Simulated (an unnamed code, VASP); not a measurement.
# Cross-check of Si8H (H-terminated Si(111)) between VASP and the unnamed code, part 3 of 3

Aim: how closely do two programs agree when they are given the same cell, functional and k mesh?  The structure shown is the end of the VASP relaxation below.

VASP 6.6.1 and the unnamed code.

So far: Starting point; VASP: relaxation, PBE; the unnamed code: single point, PBE; Side by side; Further runs; the unnamed code: band structure, PBE.

### Step 7. VASP: band structure, PBE

Level of this step: PBE; plane waves and PAW (Si, H) (VASP).

The same cell, functional, mesh and smearing now go to VASP, with its own data sets and cutoff.

INCAR

```
SYSTEM = Si8H
PREC = Normal
ENCUT = 320
EDIFF = 1E-06
NELM = 120
ISMEAR = 0
SIGMA = 0.03
LREAL = Auto
ALGO = Fast
GGA = PE
NBANDS = 51
LORBIT = 11
LWAVE = .FALSE.
LCHARG = .TRUE.
KPAR = 4
IDIPOL = 3
LDIPOL = .TRUE.
DIPOL = 0.5 0.5 0.5
LVHAR = .TRUE.
LVACPOTAV = .TRUE.
NEDOS = 1500
```

POSCAR

```
Si8H
1.0
    3.8669468309      0.0000000000      0.0000000000
    1.9334734154      3.3488741906      0.0000000000
    0.0000000000      0.0000000000     41.8307792788
Si H
16 2
Direct
    0.3333333300      0.3333333300      0.2270927694
    0.6666666700      0.6666666700      0.2452663657
    0.6666666700      0.6666666700      0.3018093845
    0.0000000000      0.0000000000      0.3207535786
    0.0000000000      0.0000000000      0.3773146722
    0.3333333300      0.3333333300      0.3962319028
    0.3333333300      0.3333333300      0.4529001713
    0.6666666700      0.6666666700      0.4717687324
    0.6666666700      0.6666666700      0.5282312676
    0.0000000000      0.0000000000      0.5470998287
    0.0000000000      0.0000000000      0.6037680972
    0.3333333300      0.3333333300      0.6226853278
    0.3333333300      0.3333333300      0.6792464214
    0.6666666700      0.6666666700      0.6981906155
    0.6666666700      0.6666666700      0.7547336343
    0.0000000000      0.0000000000      0.7729072306
    0.3333333300      0.3333333300      0.1910895329
    0.0000000000      0.0000000000      0.8089104671
```

KPOINTS

```
Automatic mesh
0
Gamma
9 9 1
0 0 0
```

KPOINTS_OPT

```
Line mode
14
Line-mode
Reciprocal
  0.00000000   0.00000000   0.00000000 GAMMA
  0.00000000  -0.50000000   0.00000000 M

  0.00000000  -0.50000000   0.00000000 M
  0.33333333  -0.33333333   0.00000000 K

  0.33333333  -0.33333333   0.00000000 K
  0.00000000   0.00000000   0.00000000 GAMMA
```

PAW data sets: Si and H (PBE family, release 64).

On the command line:

```
mpirun -np 4 vasp_std
```

Numbers of over 12 decimals in the logs are rounded to 6 here.

Log:

```text
[... set-up lines as in an earlier step ...]
 entering main loop
       N       E                     dE             d eps       ncg     rms          rms(c)
DAV:   1     0.173671551227E+03    0.17367E+03   -0.17869E+04  1224   0.687E+02
DAV:   2    -0.779030522230E+02   -0.25157E+03   -0.23739E+03  1646   0.149E+02
DAV:   3    -0.946792527708E+02   -0.16776E+02   -0.16487E+02  1461   0.372E+01
DAV:   4    -0.952917498399E+02   -0.61250E+00   -0.60996E+00  1880   0.812E+00
[...]
RMM:  27    -0.933583181263E+02   -0.36754E-05   -0.12396E-07   692   0.896E-04    0.560E-04
RMM:  28    -0.933583192580E+02   -0.11318E-05   -0.36812E-08   519   0.724E-04    0.603E-04
RMM:  29    -0.933583196886E+02   -0.43056E-06   -0.16501E-08   430   0.707E-04
 -----------------------------------------------------------------------------
|                                                                             |
|           W    W    AA    RRRRR   N    N  II  N    N   GGGG   !!!           |
|           W    W   A  A   R    R  NN   N  II  NN   N  G    G  !!!           |
[...]
1 F= -.93358320E+02 E0= -.93358320E+02  d E =-.571670E-11
 Start KPOINTS_OPT (optional k-point list driver)
k-point batch [1-12\42]
       N       E                     dE             ncg
DAV:   1     0.891239889988E+03   -0.57111E+04     1240
DAV:   2    -0.210298072861E+04   -0.29942E+04     1586
DAV:   3    -0.235342642518E+04   -0.25045E+03     1552
DAV:   4    -0.236338783971E+04   -0.99614E+01     1816
DAV:   5    -0.236364755871E+04   -0.25972E+00     1688
DAV:   6    -0.236366113772E+04   -0.13579E-01     1936
DAV:   7    -0.236366145067E+04   -0.31295E-03     1712
DAV:   8    -0.236366146448E+04   -0.13812E-04     1600
DAV:   9    -0.236366146513E+04   -0.64647E-06     1192
[...]
k-point batch [37-42\42]
       N       E                     dE             ncg
DAV:   1     0.793144980284E+04   -0.28306E+03      612
DAV:   2     0.637100709299E+04   -0.15604E+04      782
DAV:   3     0.622263817669E+04   -0.14837E+03      808
DAV:   4     0.621566996560E+04   -0.69682E+01      960
DAV:   5     0.621550624572E+04   -0.16372E+00      912
DAV:   6     0.621550090601E+04   -0.53397E-02      992
DAV:   7     0.621550074481E+04   -0.16119E-03      920
DAV:   8     0.621550073731E+04   -0.75027E-05      856
DAV:   9     0.621550073683E+04   -0.48388E-06      672
```

Hardware: 4 MPI ranks of AMD EPYC 9R45 (Zen 5), shared host.

OUTCAR, selected parts (step 7):

```text
  Total       -0.3428554     -0.3428554     -0.5356845      0.0000000      0.0000000     -0.0000000
  in kB       -1.0140481     -1.0140481     -1.5843702      0.0000000      0.0000000     -0.0000000
  external PRESSURE =      -1.2041554 kB  Pullay stress =       0.0000000 kB

 POSITION                                       TOTAL-FORCE (eV/Angst)
 -----------------------------------------------------------------------------------
      1.93347      1.11629      9.49947         0.000000      0.000000      0.008503
      3.86695      2.23258     10.25968        -0.000000     -0.000000      0.009969
      3.86695      2.23258     12.62492         0.000000      0.000000      0.028153
      0.00000      0.00000     13.41737        -0.000000      0.000000      0.010871
      0.00000      0.00000     15.78337         0.000000      0.000000      0.001864
      1.93347      1.11629     16.57469         0.000000      0.000000      0.004929
      1.93347      1.11629     18.94517        -0.000000      0.000000     -0.014008
      3.86695      2.23258     19.73445         0.000000     -0.000000     -0.010614
      3.86695      2.23258     22.09633        -0.000000      0.000000      0.010614
      0.00000      0.00000     22.88561         0.000000     -0.000000      0.014008
      0.00000      0.00000     25.25609         0.000000     -0.000000     -0.004929
      1.93347      1.11629     26.04741        -0.000000     -0.000000     -0.001864
      1.93347      1.11629     28.41341         0.000000     -0.000000     -0.010871
      3.86695      2.23258     29.20586        -0.000000     -0.000000     -0.028153
[...]
-----------------------------------------------------------------------------------
    total drift:                                0.000000      0.000000      0.000008

  FREE ENERGIE OF THE ION-ELECTRON SYSTEM (eV)
  ---------------------------------------------------
  free  energy   TOTEN  =       -93.3583196886 eV

  energy  without entropy=      -93.3583196886  energy(sigma->0) =      -93.35831969

[... 2 parts as in an earlier step ...]

[... 1 further part left out ...]
[key lines of the parts left out:]
E-fermi :   1.6915
```

### Step 8. Comparison

The two programs side by side:

```csv
quantity,unnamed code,VASP,difference
gap over the path points (eV),0.776,0.781,-0.005
```

Levels at points of the path, from each program's valence-band top (eV; 4 filled, then empty):

```csv
k (reciprocal lattice),unnamed code,VASP
0.000 0.000 0.000,-0.14 -0.14 0.00 0.00 1.53 1.61 1.72,-0.14 -0.14 0.00 0.00 1.54 1.61 1.73
0.000 -0.038 0.000,-0.23 -0.16 -0.14 -0.02 1.68 1.75 1.86,-0.23 -0.16 -0.14 -0.02 1.69 1.76 1.87
0.000 -0.077 0.000,-0.44 -0.33 -0.22 -0.08 2.00 2.07 2.17,-0.44 -0.32 -0.22 -0.08 2.00 2.07 2.17
0.000 -0.154 0.000,-0.70 -0.51 -0.46 -0.30 1.88 2.07 2.14,-0.70 -0.51 -0.46 -0.30 1.89 2.08 2.14
0.000 -0.192 0.000,-0.86 -0.64 -0.61 -0.45 1.62 1.82 1.93,-0.86 -0.64 -0.61 -0.45 1.62 1.83 1.93
0.000 -0.269 0.000,-1.17 -0.92 -0.92 -0.74 1.17 1.38 1.54,-1.17 -0.92 -0.92 -0.74 1.17 1.39 1.54
0.000 -0.308 0.000,-1.31 -1.05 -1.04 -0.87 1.00 1.22 1.39,-1.31 -1.05 -1.04 -0.87 1.00 1.22 1.40
0.000 -0.346 0.000,-1.43 -1.17 -1.16 -0.99 0.88 1.09 1.28,-1.43 -1.17 -1.15 -0.98 0.88 1.09 1.29
0.000 -0.423 0.000,-1.59 -1.32 -1.31 -1.14 0.78 0.96 1.18,-1.59 -1.32 -1.31 -1.14 0.78 0.96 1.18
0.000 -0.462 0.000,-1.63 -1.37 -1.35 -1.18 0.80 0.94 1.13,-1.63 -1.36 -1.35 -1.18 0.80 0.94 1.13
```

At this near-relaxed geometry the largest component of a force difference is 39 meV/Å. Among the levels compared (up to four filled and three empty ones at each point), filled levels agree within 2 meV and empty ones within 6 meV.

### Step 9. Looking for the cause

The difference is large enough to ask for its cause, so further runs change the set-up of one program at a time, as the table lists.

```csv
run,r.m.s. force difference (meV/Å)
as above,14
The unnamed code's larger PAW set (cutoff 1000 eV),14
norm-conserving potentials (cutoff 980 eV),13
```

Wall times of the further runs, in the table's order: the unnamed code 1.8 min and the unnamed code 88 s, on 8 threads of Arm Neoverse N1, shared host.

### Step 10. What came out

```yaml
r_m_s_force_difference_single_point_pbe: 13 meV/Å
r_m_s_force_difference_band_structure_pbe: 14 meV/Å
```

The r.m.s. force difference is 14 meV/Å (band structure, PBE), beyond the 12 meV/Å picked in this series as the mark of a large difference. For single point, PBE: no further run halves the r.m.s. force difference; only the unnamed code's side was varied, and the unnamed code's runs with other potentials lie closer to each other than to VASP, which for this quantity points to VASP's side; this was not tested here. For band structure, PBE: no further run halves the r.m.s. force difference; only the unnamed code's side was varied, and the unnamed code's runs with other potentials lie closer to each other than to VASP, which for this quantity points to VASP's side; this was not tested here. How closely two codes agree says nothing of how well the functional describes the real material.

[Lines on the potential files, build, host, timing and source positions are cut from VASP's logs without a mark.]

[Logs are printed without paths, hosts, clocks, repeated set-up lines and the standing remarks that a program may print on its own settings, such as how far it seeks lower states.]

[Hosts, paths, dates, database ids (printed as entryN), source tags and the programs' standing remarks are cut or masked in the printed files.]
